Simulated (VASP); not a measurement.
Computed with PBE GGA, VASP's PBE PAW potentials (set 64) (plane waves; VASP).

The input files of a VASP run:

### POSCAR
```
AlN
3.0971280
  0.0000000000   0.7071067131   0.7071067131
  0.7071067131   0.0000000000   0.7071067131
  0.7071067131   0.7071067131   0.0000000000
Al N
1 1
direct
  0.0000000000   0.0000000000   0.0000000000
  0.2500000000   0.2500000000   0.2500000000
```

**INCAR**
```
SYSTEM = AlN
PREC = Normal; ENCUT = 500; LREAL = F
LASPH = T; NBANDS = 128
EDIFF = 1E-8; NELM = 1; ALGO = Exact
ISMEAR = 0; SIGMA = 0.01
GGA = PE
LWAVE = T; LCHARG = F
LOPTICS = T
```

File KPOINTS:
```
Automatic mesh
0
Gamma
6 6 6
0 0 0
```

POTCAR, in this order: Al_GW N_GW_new (PBE.64 set). Program: vasp_std. Read from the step before: WAVECAR.

The resulting files:

**OSZICAR**
```
       N       E                     dE             d eps       ncg     rms          rms(c)
DIA:   1    -0.148670807000E+02   -0.14867E+02    0.00000E+00     0   0.000E+00
   1 F= -.14867081E+02 E0= -.14867081E+02  d E =0.000000E+00
 imaginary and real dielectric function
```

### OUTCAR
```


 plasma frequency squared (from intraband transitions) (eV^2)
  --------------------------------------------------------------------------------------
       0.000       0.000       0.000
       0.000       0.000       0.000
       0.000       0.000       0.000

 plasma frequency squared (from interband transitions, int dw w eps(2)(w)) (eV^2)
  --------------------------------------------------------------------------------------
     525.275       0.000      -0.000       0.000       0.000      -0.000
      -0.000      -0.000     525.275       0.000      -0.000      -0.000
       0.000       0.000      -0.000       0.000     525.275       0.000
```
(Selected blocks of OUTCAR.)

### OUTCAR
```
 val. band max:        5.5792365749   @ k =   0.0000   0.0000   0.0000

 cond. band min:       8.8848907715   @ k =   0.5000   0.5000   0.0000



 k-point     1 :       0.0000    0.0000    0.0000
  band No.  band energies     occupation
      1      -9.3613      2.00000
      2       5.5792      2.00000
      3       5.5792      2.00000
      4       5.5792      2.00000
      5       9.6977      0.00000
      6      18.0404      0.00000
      7      18.0404      0.00000
      8      18.0404      0.00000
      9      23.1847      0.00000
     10      23.1848      0.00000
     11      24.5729      0.00000
     12      24.5729      0.00000
     13      24.5729      0.00000
     14      26.6127      0.00000
     15      31.4517      0.00000
     16      39.9199      0.00000
     17      39.9200      0.00000
     18      39.9200      0.00000
     19      49.9839      0.00000
     20      49.9840      0.00000
     21      49.9840      0.00000
     22      51.6339      0.00000
     23      51.6339      0.00000
     24      55.4983      0.00000
     25      55.4983      0.00000
     26      55.4983      0.00000
     27      64.8985      0.00000
     28      67.5005      0.00000
     29      67.5005      0.00000
     30      67.5005      0.00000
     31      70.8907      0.00000
     32      70.8907      0.00000
     33      70.8907      0.00000
     34      70.9425      0.00000
     35      70.9425      0.00000
     36      75.8743      0.00000
     37      75.8743      0.00000
     38      76.1482      0.00000
     39      78.3109      0.00000
     40      78.3109      0.00000
     41      78.3109      0.00000
     42      79.6224      0.00000
     43      79.6224      0.00000
     44      79.6224      0.00000
     45      80.4602      0.00000
     46      80.4602      0.00000
     47      80.4602      0.00000
     48      82.4191      0.00000
     49      82.4191      0.00000
     50      82.4191      0.00000
     51      85.6567      0.00000
     52      85.6567      0.00000
...
```

This step starts from the orbitals of the step before and diagonalises the Hamiltonian once, to get the many empty bands.

The compound is AlN in the zinc blende structure, a metastable form; wurtzite is the usual one. The cell was not relaxed at this level.
